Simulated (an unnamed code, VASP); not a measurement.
# Cross-check of AlAs between VASP and the unnamed code

Wanted: the spread between two codes on one cell, functional and k mesh. The cell is taken from a series of runs on this material, whose earlier steps may have relaxed, scaled, displaced or heated it; both programs get it as it stands.

Method: plane waves, with VASP 6.6.1 beside it; PBEsol, in the unnamed code.

## (1) Starting point

The cell holds 2 atoms: 1 Al and 1 As. Cell: a = 3.906 Å, b = 3.906 Å, c = 24.700 Å, α = 90.0°, β = 90.0°, γ = 120.0°. Vacuum lies along c.

## (2) VASP: zone-centre phonons, PBEsol

Second derivatives magnify differences that forces hide, and they need a tight electronic threshold.

Lines of VASP's logs that name or quote its potential files are left out.

The input, INCAR:

```
SYSTEM = AlAs
PREC = Accurate
ENCUT = 500
EDIFF = 1E-08
NELM = 120
ISMEAR = 0
SIGMA = 0.01
LREAL = .FALSE.
ALGO = Normal
GGA = PS
NBANDS = 10
LORBIT = 11
LWAVE = .FALSE.
LCHARG = .FALSE.
ISIF = 2
IBRION = 8
LASPH = .TRUE.
GGA_COMPAT = .FALSE.
EFERMI = MIDGAP
NELMDL = -8
KPAR = 2
```

The input, POSCAR:

```
AlAs
1.0
    3.9056259669      0.0000000000      0.0000000000
   -1.9528129835      3.3823713050      0.0000000000
    0.0000000000      0.0000000000     24.7000000000
Al As
1 1
Direct
    0.3333333333      0.6666666667      0.4165586114
    0.6666666666      0.3333333334      0.3931579878
```

The input, KPOINTS:

```
Automatic mesh
0
Gamma
9 9 1
0 0 0
```

PAW data sets: Al and As (PBE family, release 64).

The run is started by

```sh
$ mpirun -np 2 vasp_std
```

Numbers of over 12 decimals in the logs are rounded to 6 here.

The program printed:

```text
[banner, memory and clock lines left out]
running    2 mpi-ranks, on    1 nodes
 distrk:  each k-point on    1 cores,    2 groups
 distr:  one band on    1 cores,    1 groups

 POSCAR found type information on POSCAR AlAs
 POSCAR found :  2 types and       2 ions
|                                                                             |
|               ----> ADVICE to this user running VASP <----                  |
|                                                                             |
|     You enforced a specific xc type in the INCAR file but a different       |
|     [... a line on the potential file left out ...]
|     I HOPE YOU KNOW WHAT YOU ARE DOING!                                     |
|                                                                             |

 LDA part: xc-table for (Slater+PW92), standard interpolation
 POSCAR, INCAR and KPOINTS ok, starting setup
 FFT: planning ... GRIDC
 FFT: planning ... GRID_SOFT
 FFT: planning ... GRID
 WAVECAR not read
 entering main loop
       N       E                     dE             d eps       ncg     rms          rms(c)
DAV:   1     0.445572037672E+02    0.44557E+02   -0.20661E+03   240   0.466E+02
DAV:   2    -0.495906500182E+01   -0.49516E+02   -0.44713E+02   364   0.765E+01
DAV:   3    -0.936566479704E+01   -0.44066E+01   -0.44022E+01   316   0.310E+01
DAV:   4    -0.947188429925E+01   -0.10622E+00   -0.10620E+00   384   0.578E+00
DAV:   5    -0.947225524595E+01   -0.37095E-03   -0.37093E-03   368   0.365E-01
DAV:   6    -0.947226217667E+01   -0.69307E-05   -0.69306E-05   382   0.421E-02
DAV:   7    -0.947226223033E+01   -0.53660E-07   -0.53647E-07   374   0.408E-03
DAV:   8    -0.947226223205E+01   -0.17187E-08   -0.17283E-08   382   0.591E-04    0.376E+00
DAV:   9    -0.897381305391E+01    0.49845E+00   -0.11365E+00   310   0.344E+00    0.204E+00
DAV:  10    -0.886240773116E+01    0.11141E+00   -0.38965E-01   356   0.226E+00    0.736E-01
DAV:  11    -0.884795166974E+01    0.14456E-01   -0.40509E-02   332   0.907E-01    0.186E-01
DAV:  12    -0.884609447088E+01    0.18572E-02   -0.70938E-03   382   0.358E-01    0.943E-02
DAV:  13    -0.884615475933E+01   -0.60288E-04   -0.70258E-04   308   0.121E-01    0.527E-02
DAV:  14    -0.884563565066E+01    0.51911E-03   -0.16087E-03   342   0.147E-01    0.334E-02
[...]
DAV:  21    -0.884781533183E+01   -0.31229E-04   -0.21330E-06   306   0.474E-03    0.943E-04
DAV:  22    -0.884782284462E+01   -0.75128E-05   -0.38866E-07   346   0.198E-03    0.219E-04
DAV:  23    -0.884782540387E+01   -0.25593E-05   -0.53670E-08   332   0.813E-04    0.216E-04
DAV:  24    -0.884782642452E+01   -0.10206E-05   -0.25867E-08   296   0.503E-04    0.553E-05
DAV:  25    -0.884782666194E+01   -0.23742E-06   -0.40224E-09   344   0.199E-04    0.301E-05
DAV:  26    -0.884782675474E+01   -0.92797E-07   -0.80038E-10   322   0.923E-05    0.300E-05
DAV:  27    -0.884782680377E+01   -0.49031E-07   -0.79451E-10   318   0.727E-05    0.129E-05
DAV:  28    -0.884782680845E+01   -0.46861E-08    0.19354E-10   368   0.156E-05
   1 F= -.88478268E+01 E0= -.88478268E+01  d E =0.000000E+00
 Linear response reoptimize wavefunctions to high precision
DAV:   1    -0.884782681452E+01   -0.60699E-08    0.16847E-10   266   0.205E-05
DAV:   2    -0.884782681461E+01   -0.89585E-10    0.22758E-10   378   0.181E-06
 Linear response DOF=           4
 Linear response progress:
  Degree of freedom:   1/  4
       N       E                     dE             d eps       ncg     rms          rms(c)
RMM:   1    -0.740723888992E-02   -0.74072E-02    0.71205E-03  2056   0.579E-01
RMM:   2    -0.663848376418E-02    0.76876E-03   -0.60231E-04  1405   0.147E-01    0.584E-02
RMM:   3    -0.658358133035E-02    0.54902E-04   -0.55909E-05  1316   0.427E-02    0.344E-02
RMM:   4    -0.657878477651E-02    0.47966E-05   -0.33706E-05  1473   0.317E-02    0.443E-03
RMM:   5    -0.657099594193E-02    0.77888E-05   -0.13840E-06  1529   0.675E-03    0.157E-03
RMM:   6    -0.656638430392E-02    0.46116E-05   -0.19333E-07  1552   0.240E-03    0.607E-04
RMM:   7    -0.656437388817E-02    0.20104E-05   -0.25772E-08  1544   0.895E-04    0.172E-04
RMM:   8    -0.656409729045E-02    0.27660E-06   -0.12925E-09  1645   0.293E-04    0.547E-05
RMM:   9    -0.656400355882E-02    0.93732E-07    0.77142E-09  1600   0.123E-04    0.106E-05
RMM:  10    -0.656398041532E-02    0.23143E-07    0.63296E-09  1738   0.390E-05    0.504E-06
RMM:  11    -0.656396400670E-02    0.16409E-07    0.62227E-09  1657   0.154E-05    0.130E-06
RMM:  12    -0.656396674155E-02   -0.27348E-08    0.13757E-09  1752   0.684E-06    0.120E-06
 first order change of Fermi-energy  -0.10798E-03
 force on displaced ion       1 direction 1 : -13.959  -0.000   0.000
 Linear response progress:
  Degree of freedom:   2/  4
       N       E                     dE             d eps       ncg     rms          rms(c)
RMM:   1    -0.118231556645E-01   -0.11823E-01    0.47973E-03   540   0.454E-01
RMM:   2    -0.117345756746E-01    0.88580E-04   -0.36305E-04   437   0.108E-01    0.551E-02
RMM:   3    -0.115757355740E-01    0.15884E-03   -0.10854E-04   451   0.477E-02    0.295E-02
RMM:   4    -0.114640148729E-01    0.11172E-03   -0.15857E-05   466   0.215E-02    0.123E-02
RMM:   5    -0.113905675832E-01    0.73447E-04   -0.46995E-06   486   0.121E-02    0.244E-03
RMM:   6    -0.113872606633E-01    0.33069E-05   -0.35079E-07   469   0.303E-03    0.154E-03
RMM:   7    -0.113846485791E-01    0.26121E-05   -0.56185E-07   470   0.323E-03    0.661E-04
RMM:   8    -0.113858568576E-01   -0.12083E-05   -0.43263E-08   473   0.794E-04    0.458E-04
RMM:   9    -0.113910462651E-01   -0.51894E-05   -0.44589E-07   504   0.188E-03    0.206E-04
RMM:  10    -0.113913506020E-01   -0.30434E-06   -0.55467E-08   513   0.656E-04    0.141E-04
RMM:  11    -0.113916256586E-01   -0.27506E-06   -0.79321E-08   506   0.758E-04    0.692E-05
RMM:  12    -0.113916055631E-01    0.20095E-07   -0.17707E-08   521   0.348E-04    0.383E-05
RMM:  13    -0.113916543374E-01   -0.48774E-07   -0.62350E-09   513   0.178E-04    0.212E-05
RMM:  14    -0.113916126464E-01    0.41691E-07   -0.21855E-09   509   0.123E-04    0.113E-05
RMM:  15    -0.113915880080E-01    0.24638E-07   -0.16785E-09   516   0.722E-05    0.530E-06
RMM:  16    -0.113916021673E-01   -0.14159E-07   -0.84484E-10   507   0.297E-05    0.344E-06
RMM:  17    -0.113916144830E-01   -0.12316E-07   -0.68500E-10   504   0.289E-05    0.132E-06
RMM:  18    -0.113916108939E-01    0.35891E-08   -0.77104E-10   470   0.107E-05    0.756E-07
 first order change of Fermi-energy  -0.41828E+00
 force on displaced ion       1 direction 3 :   0.000  -0.000  -2.302
 Linear response progress:
  Degree of freedom:   3/  4
       N       E                     dE             d eps       ncg     rms          rms(c)
RMM:   1    -0.447204393922E-01   -0.44720E-01    0.95945E-02  1884   0.117E+00
RMM:   2    -0.451673274469E-01   -0.44689E-03   -0.14854E-03  1465   0.236E-01    0.970E-02
RMM:   3    -0.453197227699E-01   -0.15240E-03   -0.20798E-04  1314   0.692E-02    0.539E-02
RMM:   4    -0.457148321271E-01   -0.39511E-03   -0.15265E-04  1499   0.537E-02    0.750E-03
RMM:   5    -0.457032697687E-01    0.11562E-04   -0.60133E-06  1500   0.130E-02    0.297E-03
RMM:   6    -0.456961224713E-01    0.71473E-05   -0.13885E-07  1647   0.253E-03    0.175E-03
RMM:   7    -0.456961423799E-01   -0.19909E-07   -0.36087E-08  1502   0.101E-03    0.368E-04
RMM:   8    -0.456982164660E-01   -0.20741E-05   -0.11611E-08  1587   0.461E-04    0.656E-05
RMM:   9    -0.456981204890E-01    0.95977E-07    0.48745E-09  1637   0.187E-04    0.369E-05
RMM:  10    -0.456982620850E-01   -0.14160E-06    0.85697E-09  1736   0.531E-05    0.985E-06
RMM:  11    -0.456982853214E-01   -0.23236E-07    0.11659E-08  1711   0.236E-05    0.464E-06
RMM:  12    -0.456982621877E-01    0.23134E-07   -0.45438E-10  1742   0.134E-05    0.168E-06
RMM:  13    -0.456982605840E-01    0.16038E-08   -0.94581E-09  1661   0.102E-05    0.332E-07
 first order change of Fermi-energy   0.11659E-03
 force on displaced ion       2 direction 1 : -13.954   0.000   0.000
 Linear response progress:
  Degree of freedom:   4/  4
       N       E                     dE             d eps       ncg     rms          rms(c)
RMM:   1    -0.650655890842E-01   -0.65066E-01    0.79416E-02   476   0.109E+00
RMM:   2    -0.651135799385E-01   -0.47991E-04   -0.90008E-04   404   0.184E-01    0.556E-02
RMM:   3    -0.650898702736E-01    0.23710E-04   -0.20361E-04   469   0.580E-02    0.285E-02
RMM:   4    -0.651247362296E-01   -0.34866E-04   -0.53901E-05   473   0.297E-02    0.109E-02
RMM:   5    -0.651163728038E-01    0.83634E-05   -0.52547E-06   458   0.114E-02    0.400E-03
RMM:   6    -0.651102475230E-01    0.61253E-05   -0.51379E-07   481   0.354E-03    0.713E-04
RMM:   7    -0.651098876786E-01    0.35984E-06   -0.26118E-08   476   0.864E-04    0.449E-04
RMM:   8    -0.651111275300E-01   -0.12399E-05   -0.11034E-07   496   0.120E-03    0.231E-04
RMM:   9    -0.651107853688E-01    0.34216E-06   -0.37197E-08   493   0.599E-04    0.143E-04
RMM:  10    -0.651105713731E-01    0.21400E-06   -0.36865E-08   482   0.542E-04    0.923E-05
RMM:  11    -0.651111220936E-01   -0.55072E-06   -0.23643E-08   491   0.421E-04    0.434E-05
RMM:  12    -0.651111804105E-01   -0.58317E-07   -0.77927E-10   509   0.177E-04    0.280E-05
RMM:  13    -0.651112241670E-01   -0.43757E-07   -0.24560E-09   514   0.183E-04    0.135E-05
RMM:  14    -0.651112246694E-01   -0.50241E-09    0.99786E-10   504   0.420E-05    0.962E-06
 first order change of Fermi-energy   0.41862E+00
 force on displaced ion       2 direction 3 :   0.000   0.000  -2.301
 Linear response finished
```

OUTCAR, selected parts (step 2):

```text
ion  position               nearest neighbor table
   1  0.333  0.667  0.417-   2 2.33   2 2.33   2 2.33
   2  0.667  0.333  0.393-   1 2.33   1 2.33   1 2.33

  LATTYP: Found a hexagonal cell.
 ALAT       =     3.9056259669
 C/A-ratio  =     6.3242103082

 Subroutine GETGRP returns: Found  6 space group operations
 (whereof  6 operations were pure point group operations)

The static configuration has the point symmetry C_3v.

 Found     12 irreducible k-points:

   k-points           NKPTS =     12   k-points in BZ     NKDIM =     12   number of bands    NBANDS=     10

   dimension x,y,z NGX =    28 NGY =   28 NGZ =  180
   dimension x,y,z NGXF=    56 NGYF=   56 NGZF=  360

   ENCUT  =  500.0 eV  36.75 Ry    6.06 a.u.   7.12  7.12 45.03*2*pi/ulx,y,z

   NELECT =       8.0000    total number of electrons

 k-points in reciprocal lattice and weights: Automatic mesh
   0.00000000  0.00000000  0.00000000       0.012
   0.11111111  0.00000000  0.00000000       0.074
   0.22222222  0.00000000  0.00000000       0.074
   0.33333333  0.00000000  0.00000000       0.074
   0.44444444  0.00000000  0.00000000       0.074
   0.11111111  0.11111111  0.00000000       0.074
   0.22222222  0.11111111  0.00000000       0.148
   0.33333333  0.11111111  0.00000000       0.148
   0.44444444  0.11111111  0.00000000       0.074
   0.22222222  0.22222222  0.00000000       0.074
   0.33333333  0.22222222  0.00000000       0.148
   0.33333333  0.33333333  0.00000000       0.025

 average (electrostatic) potential at core
       1 -83.5671       2 -56.8177

  Total        1.9726371      1.9726371      0.0115577     -0.0000000      0.0000000      0.0000000
  in kB        9.6860988      9.6860988      0.0567509     -0.0000000      0.0000000      0.0000000
  external PRESSURE =       6.4763161 kB  Pullay stress =       0.0000000 kB

  energy-cutoff  :      500.00
  volume of cell :      326.29
      direct lattice vectors                 reciprocal lattice vectors
     3.905625967  0.000000000  0.000000000     0.256040903  0.147825284  0.000000000
    -1.952812984  3.382371305  0.000000000     0.000000000  0.295650569  0.000000000
     0.000000000  0.000000000 24.700000000     0.000000000  0.000000000  0.040485830

 POSITION                                       TOTAL-FORCE (eV/Angst)
 -----------------------------------------------------------------------------------
     -0.00000      2.25491     10.28900         0.000000      0.000000      0.027314
      1.95281      1.12746      9.71100        -0.000000      0.000000     -0.027314
 -----------------------------------------------------------------------------------
    total drift:                                0.000000     -0.000000     -0.000021

 Eigenvectors and eigenvalues of the dynamical matrix
 ----------------------------------------------------

   1 f  =   13.113297 THz    82.393274 2PiTHz  437.412500 cm-1    54.232214 meV
             X         Y         Z           dx          dy          dz
     -0.000000  2.254914 10.288998    -0.690581    0.508322    0.000000
      1.952813  1.127457  9.711002     0.414349   -0.304994   -0.000000

   2 f  =   13.113297 THz    82.393274 2PiTHz  437.412500 cm-1    54.232214 meV
             X         Y         Z           dx          dy          dz
     -0.000000  2.254914 10.288998    -0.508322   -0.690581   -0.000000
      1.952813  1.127457  9.711002     0.304994    0.414349    0.000000

   3 f  =    5.324867 THz    33.457124 2PiTHz  177.618435 cm-1    22.021869 meV
             X         Y         Z           dx          dy          dz
     -0.000000  2.254914 10.288998    -0.000000   -0.000000    0.857485
      1.952813  1.127457  9.711002     0.000000   -0.000000   -0.514508

   4 f/i=    0.000318 THz     0.001998 2PiTHz    0.010606 cm-1     0.001315 meV
             X         Y         Z           dx          dy          dz
     -0.000000  2.254914 10.288998    -0.000000    0.000000   -0.514508
      1.952813  1.127457  9.711002    -0.000000    0.000000   -0.857485

   5 f/i=    0.000967 THz     0.006075 2PiTHz    0.032249 cm-1     0.003998 meV
             X         Y         Z           dx          dy          dz
     -0.000000  2.254914 10.288998     0.148576   -0.492576   -0.000000
      1.952813  1.127457  9.711002     0.247626   -0.820960   -0.000000

   6 f/i=    0.000967 THz     0.006075 2PiTHz    0.032249 cm-1     0.003998 meV
             X         Y         Z           dx          dy          dz
     -0.000000  2.254914 10.288998     0.492576    0.148576    0.000000
      1.952813  1.127457  9.711002     0.820960    0.247626    0.000000

 ELASTIC MODULI CONTR FROM IONIC RELAXATION (kBar)
 Direction    XX          YY          ZZ          XY          YZ          ZX
 --------------------------------------------------------------------------------
 XX        -119.4017    -16.0382    -15.7098      0.0000    -31.9233      0.0000
 YY         -16.0382   -119.4017    -15.7098      0.0000     31.9233     -0.0000
 ZZ         -15.7098    -15.7098     -3.6444      0.0000     -0.0000     -0.0000
 XY           0.0000      0.0000      0.0000    -51.6818     -0.0000    -35.2127
 YZ         -31.9233     31.9233     -0.0000     -0.0000    -19.7187      0.0000
 ZX           0.0000     -0.0000     -0.0000    -35.2127      0.0000    -23.9917
 --------------------------------------------------------------------------------
```

(Part 1 of 2 ends here.)

[Lines on the potential files, build, host, timing and source positions are cut from VASP's logs without a mark.]

[Logs are printed without paths, hosts, clocks, repeated set-up lines and the standing remarks that a program may print on its own settings, such as how far it seeks lower states.]

[Hosts, paths, dates, database ids (printed as entryN), source tags and the programs' standing remarks are cut or masked in the printed files.]

[VASP runs that did not converge can be left out without a line of their own.]
